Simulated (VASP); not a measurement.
All values below come from r2SCAN meta-GGA, VASP's PBE PAW potentials (set 64) (plane waves; VASP 6.6.1).

A VASP calculation is set up with these files.

**INCAR**
```
SYSTEM = TiS2
PREC = Accurate
ENCUT = 400
EDIFF = 1E-6
NELM = 100
ALGO = Normal
LREAL = .FALSE.
LASPH = .TRUE.
ISMEAR = 1
SIGMA = 0.1
METAGGA = R2SCAN
LMIXTAU = .TRUE.
LMAXMIX = 4
LWAVE = .FALSE.
LCHARG = .FALSE.
IBRION = 2
ISIF = 3
NSW = 60
EDIFFG = -0.02
```

File KPOINTS:
```
Automatic mesh
0
Gamma
5 5 5
0 0 0
```

POSCAR:
```
TiS2
1.0
  0.0000000000   4.9016972697   4.9016972697
  4.9016972697   0.0000000000   4.9016972697
  4.9016972697   4.9016972697   0.0000000000
Ti S
4 8
Cartesian
  3.6762729523   3.6762729523   1.2254243174
  3.6762729523   1.2254243174   3.6762729523
  1.2254243174   1.2254243174   1.2254243174
  1.2254243174   3.6762729523   3.6762729523
  3.6525176450   3.6525176450   3.6525176450
  8.6017255292   6.1033662789   6.1033662789
  6.1508768953   6.1508768953   3.6525176450
  6.1033662789   8.6017255292   6.1033662789
  3.6525176450   6.1508768953   6.1508768953
  8.6017255292   8.6017255292   8.6017255292
  6.1508768953   3.6525176450   6.1508768953
  6.1033662789   6.1033662789   8.6017255292
```

POTCAR, in this order: Ti_sv S (PBE.64 set). Program: vasp_std.

Output

OSZICAR:
```
       N       E                     dE             d eps       ncg     rms          rms(c)
DAV:   1     0.101460790719E+04    0.10146E+04   -0.40083E+04  1156   0.148E+03
DAV:   2     0.197253263973E+02   -0.99488E+03   -0.96163E+03  1174   0.467E+02
DAV:   3    -0.152600471007E+03   -0.17233E+03   -0.16704E+03  1756   0.171E+02
DAV:   4    -0.169911616887E+03   -0.17311E+02   -0.17240E+02  1648   0.498E+01
DAV:   5    -0.171265968586E+03   -0.13544E+01   -0.13537E+01  1776   0.127E+01    0.310E+01
DAV:   6    -0.142572544558E+03    0.28693E+02   -0.12136E+02  1517   0.710E+01    0.214E+01
DAV:   7    -0.133655310373E+03    0.89172E+01   -0.33532E+01  1451   0.279E+01    0.107E+01
DAV:   8    -0.131862371856E+03    0.17929E+01   -0.10364E+01  1487   0.153E+01    0.500E+00
DAV:   9    -0.132732985068E+03   -0.87061E+00   -0.31707E+00  1413   0.801E+00    0.317E+00
DAV:  10    -0.133647740728E+03   -0.91476E+00   -0.12069E+00  1398   0.577E+00    0.925E-01
DAV:  11    -0.133687280402E+03   -0.39540E-01   -0.27740E-01  1664   0.246E+00    0.106E+00
DAV:  12    -0.133719015598E+03   -0.31735E-01   -0.23105E-02  1375   0.711E-01    0.609E-01
DAV:  13    -0.133723142003E+03   -0.41264E-02   -0.31789E-02  1608   0.847E-01    0.231E-01
DAV:  14    -0.133727365509E+03   -0.42235E-02   -0.38428E-03  1535   0.331E-01    0.653E-02
DAV:  15    -0.133727863088E+03   -0.49758E-03   -0.56173E-04  1320   0.147E-01    0.424E-02
DAV:  16    -0.133728315475E+03   -0.45239E-03   -0.68121E-04  1280   0.134E-01    0.261E-02
DAV:  17    -0.133728361780E+03   -0.46305E-04   -0.10711E-04  1536   0.642E-02    0.185E-02
DAV:  18    -0.133728294157E+03    0.67624E-04   -0.29528E-05  1432   0.373E-02    0.116E-02
DAV:  19    -0.133728395126E+03   -0.10097E-03   -0.56766E-05  1312   0.412E-02    0.659E-03
DAV:  20    -0.133728398892E+03   -0.37657E-05   -0.50561E-06  1168   0.141E-02    0.344E-03
DAV:  21    -0.133728398292E+03    0.60001E-06   -0.43386E-07   840   0.418E-03
   1 F= -.13372840E+03 E0= -.13372839E+03  d E =-.133728E+03
```

### OUTCAR
```
------------------------ aborting loop because EDIFF is reached ----------------------------------------
  FORCE on cell =-STRESS in cart. coord.  units (eV):
  Direction    XX          YY          ZZ          XY          YZ          ZX
  --------------------------------------------------------------------------------------
  Total        0.0287794      0.0287794      0.0287794      0.0000000      0.0000000     -0.0000000
  in kB        0.1957598      0.1957598      0.1957598      0.0000000      0.0000000     -0.0000000
  external PRESSURE =       0.1957598 kB  Pullay stress =       0.0000000 kB
  volume of cell :      235.54
      direct lattice vectors                 reciprocal lattice vectors
     0.000000000  4.901697270  4.901697270    -0.102005484  0.102005484  0.102005484
     4.901697270  0.000000000  4.901697270     0.102005484 -0.102005484  0.102005484
     4.901697270  4.901697270  0.000000000     0.102005484  0.102005484 -0.102005484
 POSITION                                       TOTAL-FORCE (eV/Angst)
 -----------------------------------------------------------------------------------
      3.67627      3.67627      1.22542         0.000000      0.000000      0.000000
      3.67627      1.22542      3.67627         0.000000      0.000000      0.000000
      1.22542      1.22542      1.22542         0.000000      0.000000      0.000000
      1.22542      3.67627      3.67627         0.000000      0.000000      0.000000
      3.65252      3.65252      3.65252        -0.004523     -0.004523     -0.004523
      8.60173      6.10337      6.10337         0.004523     -0.004523     -0.004523
      6.15088      6.15088      3.65252         0.004523      0.004523     -0.004523
      6.10337      8.60173      6.10337        -0.004523      0.004523     -0.004523
      3.65252      6.15088      6.15088        -0.004523      0.004523      0.004523
      8.60173      8.60173      8.60173         0.004523      0.004523      0.004523
      6.15088      3.65252      6.15088         0.004523     -0.004523      0.004523
      6.10337      6.10337      8.60173        -0.004523     -0.004523      0.004523
 -----------------------------------------------------------------------------------
    total drift:                                0.000000      0.000000      0.000000
  FREE ENERGIE OF THE ION-ELECTRON SYSTEM (eV)
  ---------------------------------------------------
  free  energy   TOTEN  =      -133.7283982919 eV

  energy  without entropy=     -133.7283691880  energy(sigma->0) =     -133.72838859

 reached required accuracy - stopping structural energy minimisation
```
(Selected blocks of OUTCAR.)

The structure comes from a computed database's TiS2 entry (Fd-3m); how it stands against other phases isn't given here. It was relaxed first. The start is the result of an earlier pass.
